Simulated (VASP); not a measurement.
All values below come from PBE GGA, VASP's PBE PAW potentials (set 64) (plane waves; VASP).

VASP ran on this input.

**KPOINTS**
```
K-points
0
gamma
 4 4 4
```

**POSCAR**
```
GaCuSe2
1
   -2.7503850000     2.7503850000     5.4540660000
    2.7503850000    -2.7503850000     5.4540660000
    2.7503850000     2.7503850000    -5.4540660000
Ga Cu Se
2 2 4
Direct
  0.2500000000   0.7500000000   0.5000000000
  0.5000000000   0.5000000000   0.0000000000
  0.7500000000   0.2500000000   0.5000000000
  0.0000000000   0.0000000000   0.0000000000
  0.1212200000   0.1250000000   0.4962200000
  0.8750000000   0.3712200000   0.9962200000
  0.6287800000   0.6250000000   0.5037800000
  0.3750000000   0.8787800000   0.0037800000
```

INCAR:
```
# general
SYSTEM  = GaCuSe2
PREC    = Accurate
ENCUT   = 270   # plane-wave cut-off (eV)
LREAL   = F
LASPH   = T   # aspherical one-centre terms

# electronic loop
EDIFF   = 1E-6   # SCF stop (eV)
NELM    = 100
ALGO    = Normal
LMAXMIX = 4

# smearing
ISMEAR  = -1
SIGMA   = 0.136   # width (eV)

# functional
GGA     = PE   # PBE

# ions
ISIF    = 2   # forces and stress, cell fixed

# output
LWAVE   = F
LCHARG  = F
```

POTCAR, in this order: Ga_d Cu Se (PBE.64 set). Program: vasp_std.

At this cut-off the stress carries a Pulay error, which pulls relaxed volumes low.

Task: Predict the energy per atom (σ→0), pressure, largest force, band gap (on the k-mesh).

Result: 
```json
{
 "energy per atom (σ→0)": "-3.835 eV/atom",
 "band gap (on the k-mesh)": "0.46 eV",
 "pressure": "4.50 GPa",
 "largest_force": "0.212 eV/Å"
}
```

**OSZICAR**
```
...
DAV:  10    -0.306871737556E+02   -0.32209E-02   -0.62570E-02  1564   0.351E+00    0.200E-01
DAV:  11    -0.306881523894E+02   -0.97863E-03   -0.13546E-02  1681   0.152E+00    0.139E-01
DAV:  12    -0.306878803938E+02    0.27200E-03   -0.19473E-03  1628   0.738E-01    0.274E-02
DAV:  13    -0.306879030698E+02   -0.22676E-04   -0.18303E-04  1334   0.719E-02    0.175E-02
DAV:  14    -0.306879086441E+02   -0.55742E-05   -0.80086E-05  1564   0.137E-01    0.113E-02
DAV:  15    -0.306879060173E+02    0.26268E-05   -0.20024E-05  1267   0.784E-02    0.294E-03
DAV:  16    -0.306879065239E+02   -0.50658E-06   -0.37150E-06  1116   0.966E-03
   1 F= -.30687907E+02 E0= -.30682640E+02  d E =-.105338E-01
```

The structure is chalcopyrite GaCuSe2 from a computed database's entry, with the cell rescaled so that it is compressed here, which shifts the pressure and the gap from their values at equilibrium; how it stands against other phases isn't given here. The cell was not relaxed at this level. The run is one of a series of settings (ENCUT = 270 against the base run), some of them coarse on purpose.
